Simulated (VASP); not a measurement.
Calculation: PBEsol GGA, VASP's PBE PAW potentials (set 64) (plane waves; VASP 6.6.1).

A VASP calculation is set up with these files.

File KPOINTS:
```
Automatic mesh
0
Gamma
2 2 2
0 0 0
```

### POSCAR
```
NbSi2
1.0
  4.8062100000   0.0000000000   0.0000000000
 -2.4031050000   4.1623000000   0.0000000000
  0.0000000000   0.0000000000   6.5863600000
Nb Si
3 6
Direct
 -0.0015530000   0.4965990000   0.1681940000
  0.5130220000   0.0074130000   0.5006760000
  0.4948450000   0.4957200000   0.8329620000
  0.8381230000   0.6800890000   0.5008530000
  0.1571920000   0.8407250000   0.8320460000
  0.3117790000   0.1652850000   0.1693620000
  0.1622770000   0.3153830000   0.4971870000
  0.8401970000   0.1589090000   0.8316490000
  0.6841190000   0.8398770000   0.1670720000
```

### INCAR
```
ALGO = Normal
EDIFF = 1E-03
EDIFFG = -0.01
ENCUT = 240
GGA = PS
IBRION = 2
ISIF = 3
ISMEAR = -1
LASPH = .True.
LCHARG = .False.
LMAXMIX = 4
LREAL = .False.
LWAVE = .False.
NELM = 100
NSW = 50
PREC = Accurate
SIGMA = 0.2
SYSTEM = NbSi2
```

POTCAR, in this order: Nb_sv Si (PBE.64 set). Program: vasp_std.

The resulting files:

**OUTCAR**
```
 ion  position               nearest neighbor table
   1  0.998  0.497  0.168-   7 2.60   4 2.62   8 2.63   5 2.64   6 2.68   9 2.73   9 2.74   6 2.79
                             9 2.85   6 2.86
   2  0.513  0.007  0.501-   8 2.57   9 2.61   5 2.64   6 2.65   7 2.70   4 2.72   7 2.74   4 2.80
                             4 2.81   7 2.88
   3  0.495  0.496  0.833-   6 2.61   7 2.61   4 2.61   9 2.63   8 2.73   5 2.73   5 2.76   8 2.76
                             8 2.84   5 2.84
   4  0.838  0.680  0.501-   5 2.55   9 2.56   3 2.61   1 2.62   7 2.64   2 2.72   2 2.80   2 2.81
                             7 2.82   7 2.87
   5  0.157  0.841  0.832-   4 2.55   6 2.60   1 2.64   2 2.64   8 2.64   3 2.73   3 2.76   8 2.84
                             3 2.84   8 2.85
   6  0.312  0.165  0.169-   7 2.49   5 2.60   3 2.61   9 2.61   2 2.65   1 2.68   1 2.79   9 2.81
                             1 2.86   9 2.91
   7  0.162  0.315  0.497-   6 2.49   8 2.58   1 2.60   3 2.61   4 2.64   2 2.70   2 2.74   4 2.82
                             4 2.87   2 2.88
   8  0.840  0.159  0.832-   2 2.57   9 2.58   7 2.58   1 2.63   5 2.64   3 2.73   3 2.76   3 2.84
                             5 2.84   5 2.85
   9  0.684  0.840  0.167-   4 2.56   8 2.58   2 2.61   6 2.61   3 2.63   1 2.73   1 2.74   6 2.81
                             1 2.85   6 2.91
  LATTYP: Found a hexagonal cell.
 ALAT       =     4.8062100000
 C/A-ratio  =     1.3703853972
 Subroutine PRICEL returns:
 Original cell was already a primitive cell.
 Subroutine GETGRP returns: Found  1 space group operations
The static configuration has the point symmetry C_1 .
The dynamic configuration has the point symmetry C_1 .
 Subroutine INISYM returns: Found  1 space group operations
 Subroutine IBZKPT returns following result:
 Found      8 irreducible k-points:

 Following reciprocal coordinates:
            Coordinates               Weight
  0.000000  0.000000  0.000000      1.000000
  0.500000  0.000000  0.000000      1.000000
  0.000000  0.500000  0.000000      1.000000
  0.500000  0.500000  0.000000      1.000000
  0.000000  0.000000  0.500000      1.000000
  0.500000  0.000000  0.500000      1.000000
  0.000000  0.500000  0.500000      1.000000
...
```

File OSZICAR:
```
...
DAV:   2    -0.741159321636E+02    0.16374E-04   -0.25700E-04   326   0.147E-01
  28 F= -.74115932E+02 E0= -.73936504E+02  d E =0.993575E-04
       N       E                     dE             d eps       ncg     rms          rms(c)
DAV:   1    -0.741159615835E+02   -0.13046E-04   -0.32264E-04   326   0.135E-01    0.278E-02
DAV:   2    -0.741159514140E+02    0.10169E-04   -0.69774E-05   326   0.808E-02
  29 F= -.74115951E+02 E0= -.73936456E+02  d E =0.801070E-04
       N       E                     dE             d eps       ncg     rms          rms(c)
DAV:   1    -0.741159603277E+02    0.12558E-05   -0.58509E-05   326   0.567E-02    0.139E-02
DAV:   2    -0.741159573980E+02    0.29297E-05   -0.18921E-05   326   0.389E-02
  30 F= -.74115957E+02 E0= -.73936421E+02  d E =0.741230E-04
       N       E                     dE             d eps       ncg     rms          rms(c)
DAV:   1    -0.741159610062E+02   -0.67855E-06   -0.13427E-05   326   0.257E-02    0.687E-03
DAV:   2    -0.741159604235E+02    0.58274E-06   -0.60798E-06   326   0.191E-02
  31 F= -.74115960E+02 E0= -.73936404E+02  d E =0.710975E-04
       N       E                     dE             d eps       ncg     rms          rms(c)
DAV:   1    -0.741159621152E+02   -0.11090E-05   -0.43441E-06   326   0.134E-02    0.358E-03
DAV:   2    -0.741159620479E+02    0.67324E-07   -0.23775E-06   326   0.105E-02
  32 F= -.74115962E+02 E0= -.73936396E+02  d E =0.694732E-04
       N       E                     dE             d eps       ncg     rms          rms(c)
DAV:   1    -0.741159628646E+02   -0.74937E-06   -0.17035E-06   326   0.781E-03    0.197E-03
DAV:   2    -0.741159628865E+02   -0.21972E-07   -0.10298E-06   326   0.620E-03
  33 F= -.74115963E+02 E0= -.73936392E+02  d E =0.686345E-04
       N       E                     dE             d eps       ncg     rms          rms(c)
DAV:   1    -0.741159632836E+02   -0.41906E-06   -0.73530E-07   326   0.477E-03    0.119E-03
DAV:   2    -0.741159633099E+02   -0.26265E-07   -0.47286E-07   326   0.388E-03
  34 F= -.74115963E+02 E0= -.73936391E+02  d E =0.682112E-04
       N       E                     dE             d eps       ncg     rms          rms(c)
DAV:   1    -0.741159635047E+02   -0.22111E-06   -0.33725E-07   326   0.302E-03    0.862E-04
DAV:   2    -0.741159635248E+02   -0.20018E-07   -0.22647E-07   326   0.252E-03
  35 F= -.74115964E+02 E0= -.73936390E+02  d E =0.679963E-04
       N       E                     dE             d eps       ncg     rms          rms(c)
DAV:   1    -0.741159636182E+02   -0.11348E-06   -0.16246E-07   326   0.195E-03    0.783E-04
DAV:   2    -0.741159636341E+02   -0.15893E-07   -0.11267E-07   326   0.167E-03
  36 F= -.74115964E+02 E0= -.73936389E+02  d E =0.678869E-04
       N       E                     dE             d eps       ncg     rms          rms(c)
DAV:   1    -0.741159636794E+02   -0.61194E-07   -0.81820E-08   326   0.129E-03    0.847E-04
DAV:   2    -0.741159636891E+02   -0.96834E-08   -0.58269E-08   326   0.114E-03
  37 F= -.74115964E+02 E0= -.73936389E+02  d E =0.678320E-04
       N       E                     dE             d eps       ncg     rms          rms(c)
DAV:   1    -0.741159637073E+02   -0.27913E-07   -0.42931E-08   326   0.868E-04    0.973E-04
DAV:   2    -0.741159637165E+02   -0.91750E-08   -0.31182E-08   326   0.795E-04
  38 F= -.74115964E+02 E0= -.73936389E+02  d E =0.678045E-04
       N       E                     dE             d eps       ncg     rms          rms(c)
DAV:   1    -0.741159637470E+02   -0.39701E-07   -0.24420E-08   326   0.776E-04    0.657E-04
DAV:   2    -0.741159637430E+02    0.40372E-08   -0.16219E-08   326   0.615E-04
  39 F= -.74115964E+02 E0= -.73936388E+02  d E =0.677781E-04
       N       E                     dE             d eps       ncg     rms          rms(c)
DAV:   1    -0.741159637494E+02   -0.24020E-08   -0.11765E-08   326   0.394E-04    0.247E-04
DAV:   2    -0.741159637492E+02    0.25830E-09   -0.88056E-09   326   0.357E-04
  40 F= -.74115964E+02 E0= -.73936389E+02  d E =0.677719E-04
       N       E                     dE             d eps       ncg     rms          rms(c)
DAV:   1    -0.741159637535E+02   -0.40482E-08   -0.67862E-09   326   0.271E-04    0.114E-04
DAV:   2    -0.741159637539E+02   -0.44838E-09   -0.51643E-09   326   0.246E-04
  41 F= -.74115964E+02 E0= -.73936389E+02  d E =0.677671E-04
       N       E                     dE             d eps       ncg     rms          rms(c)
DAV:   1    -0.741159637546E+02   -0.10841E-08   -0.40523E-09   326   0.190E-04    0.545E-05
DAV:   2    -0.741159637566E+02   -0.20163E-08   -0.31102E-09   326   0.174E-04
  42 F= -.74115964E+02 E0= -.73936389E+02  d E =0.677645E-04
       N       E                     dE             d eps       ncg     rms          rms(c)
DAV:   1    -0.741159637567E+02   -0.21519E-08   -0.24869E-09   326   0.135E-04    0.259E-05
DAV:   2    -0.741159637561E+02    0.61937E-09   -0.19153E-09   326   0.127E-04
  43 F= -.74115964E+02 E0= -.73936389E+02  d E =0.677650E-04
       N       E                     dE             d eps       ncg     rms          rms(c)
DAV:   1    -0.741160598497E+02   -0.96093E-04   -0.26306E-03   485   0.363E-01    0.427E-02
DAV:   2    -0.741160559634E+02    0.38863E-05   -0.23640E-04   326   0.121E-01
  44 F= -.74116056E+02 E0= -.73936476E+02  d E =-.922073E-04
       N       E                     dE             d eps       ncg     rms          rms(c)
DAV:   1    -0.741162758459E+02   -0.21600E-03   -0.13722E-02   602   0.803E-01    0.703E-02
DAV:   2    -0.741161955718E+02    0.80274E-04   -0.84606E-04   326   0.189E-01
  45 F= -.74116196E+02 E0= -.73936562E+02  d E =-.231816E-03
       N       E                     dE             d eps       ncg     rms          rms(c)
DAV:   1    -0.741163662244E+02   -0.90378E-04   -0.51310E-02   592   0.155E+00    0.130E-01
DAV:   2    -0.741161839634E+02    0.18226E-03   -0.37197E-03   616   0.365E-01
  46 F= -.74116184E+02 E0= -.73936406E+02  d E =-.220207E-03
       N       E                     dE             d eps       ncg     rms          rms(c)
DAV:   1    -0.741160903476E+02    0.27588E-03   -0.38986E-03   578   0.417E-01    0.654E-02
DAV:   2    -0.741159927872E+02    0.97560E-04   -0.31533E-04   371   0.114E-01
  47 F= -.74115993E+02 E0= -.73935946E+02  d E =0.191176E-03
       N       E                     dE             d eps       ncg     rms          rms(c)
DAV:   1    -0.741159860409E+02    0.10431E-03   -0.40430E-04   346   0.131E-01    0.122E-02
DAV:   2    -0.741159922427E+02   -0.62018E-05   -0.75742E-05   326   0.713E-02
  48 F= -.74115992E+02 E0= -.73935807E+02  d E =0.191721E-03
       N       E                     dE             d eps       ncg     rms          rms(c)
DAV:   1    -0.741160623161E+02   -0.76275E-04   -0.88276E-04   311   0.210E-01    0.298E-02
DAV:   2    -0.741160557382E+02    0.65779E-05   -0.10985E-04   311   0.929E-02
  49 F= -.74116056E+02 E0= -.73935892E+02  d E =0.128225E-03
       N       E                     dE             d eps       ncg     rms          rms(c)
DAV:   1    -0.741160809832E+02   -0.18667E-04   -0.22922E-04   311   0.110E-01    0.210E-02
DAV:   2    -0.741160752756E+02    0.57076E-05   -0.40116E-05   311   0.574E-02
  50 F= -.74116075E+02 E0= -.73935964E+02  d E =0.108688E-03
```

### OUTCAR
```
------------------------ aborting loop because EDIFF is reached ----------------------------------------
  FORCE on cell =-STRESS in cart. coord.  units (eV):
  Direction    XX          YY          ZZ          XY          YZ          ZX
  --------------------------------------------------------------------------------------
  Total        0.2242156      0.1454057     -0.0816246      0.0062650      0.0044788     -0.0278314
  in kB        2.8675770      1.8596478     -1.0439272      0.0801251      0.0572810     -0.3559464
  external PRESSURE =       1.2277659 kB  Pullay stress =       0.0000000 kB
  volume of cell :      125.27
      direct lattice vectors                 reciprocal lattice vectors
     4.656496404 -0.000074986  0.000522218     0.214755734  0.123962684 -0.000015722
    -2.328311846  4.033619639 -0.000157970     0.000003992  0.247918590  0.000005110
     0.000567638 -0.000137484  6.669773569    -0.000016814 -0.000003834  0.149930129
 POSITION                                       TOTAL-FORCE (eV/Angst)
 -----------------------------------------------------------------------------------
      3.49240      2.01559      1.11203        -0.008534      0.023611     -0.000468
      2.32933      0.00065      3.33550        -0.024913     -0.006130     -0.007770
      1.16455      2.01619      5.55825         0.012686      0.010541      0.002513
      2.32814      2.72855      3.33525         0.009080     -0.003222     -0.001464
     -1.19699      3.38101      5.55811        -0.002185     -0.007925      0.002569
      1.12957      0.65265      1.11133         0.009456     -0.009557      0.007971
      0.00007      1.30564      3.33489         0.005840      0.002372      0.000227
      3.52739      0.65261      5.55841        -0.005441     -0.004401      0.002713
      1.19735      3.38058      1.11218         0.004012     -0.005289     -0.006292
 -----------------------------------------------------------------------------------
    total drift:                               -0.002408      0.007189     -0.000381
  FREE ENERGIE OF THE ION-ELECTRON SYSTEM (eV)
  ---------------------------------------------------
  free  energy   TOTEN  =       -74.1160752756 eV

  energy  without entropy=      -73.7558520298  energy(sigma->0) =      -73.93596365
```
(Selected blocks of OUTCAR.)

File CONTCAR:
```
NbSi2
   1.00000000000000
     4.6564964044276049   -0.0000749859888858    0.0005222177791115
    -2.3283118463296106    4.0336196386290677   -0.0001579695101267
     0.0005676379789436   -0.0001374838729775    6.6697735694280347
  Nb              Si
     3     6
Direct
     0.9998538370226054    0.4997230566667334    0.1666600163732280
     0.5002655993996901    0.0001882068835282    0.5000521378571835
     0.4999377458600667    0.4998837592889837    0.8333224941995838
     0.8381670628273452    0.6764847698934414    0.5000050892215299
     0.1619700167366375    0.8382379906432496    0.8333357903366109
     0.3234685528101389    0.1618144066142049    0.1666007313500449
     0.1618127903358121    0.3237103171239182    0.4999961810756513
     0.8383389362700887    0.1618375383201955    0.8333118197330585
     0.6761864587376275    0.8381199545657444    0.1667167398531002
```

**stdout**
```
...
 opt :   1.3567  next Energy=   -74.116467 (dE=-0.504E-03)
 bond charge predicted
       N       E                     dE             d eps       ncg     rms          rms(c)
DAV:   1    -0.741163662244E+02   -0.90378E-04   -0.51310E-02   592   0.155E+00    0.130E-01
DAV:   2    -0.741161839634E+02    0.18226E-03   -0.37197E-03   616   0.365E-01
  46 F= -.74116184E+02 E0= -.73936406E+02  d E =-.220207E-03
 curvature:  -1.14 expect dE=-0.714E-03 dE for cont linesearch -0.133E-04
 trial: gam= 0.93481 g(F)=  0.247E-03 g(S)=  0.381E-03 ort = 0.825E-04 (trialstep = 0.187E+00)
 search vector abs. value=  0.129E-02
 bond charge predicted
       N       E                     dE             d eps       ncg     rms          rms(c)
DAV:   1    -0.741160903476E+02    0.27588E-03   -0.38986E-03   578   0.417E-01    0.654E-02
DAV:   2    -0.741159927872E+02    0.97560E-04   -0.31533E-04   371   0.114E-01
  47 F= -.74115993E+02 E0= -.73935946E+02  d E =0.191176E-03
 trial-energy change:    0.000191  1 .order   -0.000054   -0.000132    0.000024
 step:   0.1580(harm=  0.1580)  dis= 0.00006  next Energy=   -74.116240 (dE=-0.557E-04)
 bond charge predicted
       N       E                     dE             d eps       ncg     rms          rms(c)
DAV:   1    -0.741159860409E+02    0.10431E-03   -0.40430E-04   346   0.131E-01    0.122E-02
DAV:   2    -0.741159922427E+02   -0.62018E-05   -0.75742E-05   326   0.713E-02
  48 F= -.74115992E+02 E0= -.73935807E+02  d E =0.191721E-03
 curvature:  -0.14 expect dE=-0.931E-04 dE for cont linesearch -0.590E-04
 ZBRENT: interpolating
 opt :   0.0778  next Energy=   -74.116211 (dE=-0.274E-04)
 bond charge predicted
       N       E                     dE             d eps       ncg     rms          rms(c)
DAV:   1    -0.741160623161E+02   -0.76275E-04   -0.88276E-04   311   0.210E-01    0.298E-02
DAV:   2    -0.741160557382E+02    0.65779E-05   -0.10985E-04   311   0.929E-02
  49 F= -.74116056E+02 E0= -.73935892E+02  d E =0.128225E-03
 curvature:  -0.07 expect dE=-0.417E-04 dE for cont linesearch -0.246E-04
 ZBRENT: interpolating
 opt :   0.0394  next Energy=   -74.116069 (dE= 0.115E-03)
 bond charge predicted
       N       E                     dE             d eps       ncg     rms          rms(c)
DAV:   1    -0.741160809832E+02   -0.18667E-04   -0.22922E-04   311   0.110E-01    0.210E-02
DAV:   2    -0.741160752756E+02    0.57076E-05   -0.40116E-05   311   0.574E-02
  50 F= -.74116075E+02 E0= -.73935964E+02  d E =0.108688E-03
 curvature:  -0.04 expect dE=-0.193E-04 dE for cont linesearch -0.106E-04
 ZBRENT: bisectioning
 opt :   0.0197  next Energy=   -74.116087 (dE= 0.969E-04)
```

Convergence was not reached.

The run did not end as a converged relaxation. At this cut-off the stress carries a Pulay error, which pulls relaxed volumes low.  Energy and stress use the plane-wave basis of the starting cell.

The structure comes from a computed database's NbSi2 entry, the hexagonal C40 structure. In the starting cell atoms are displaced from their ideal sites. This run relaxes it. The k-mesh is coarse (spacing up to 0.78 per Å, 2π included), so the numbers may not be converged in it. The run is one of a series of settings (EDIFF = 1E-03, EDIFFG = -0.01, ENCUT = 240, IBRION = 2, ISIF = 3, ISMEAR = -1, NSW = 50, SIGMA = 0.2, KPOINTS 2×2×2 Γ-centred mesh against the base run), some of them coarse on purpose. The electron count is odd and the run is not spin-polarised, which forces a metal.
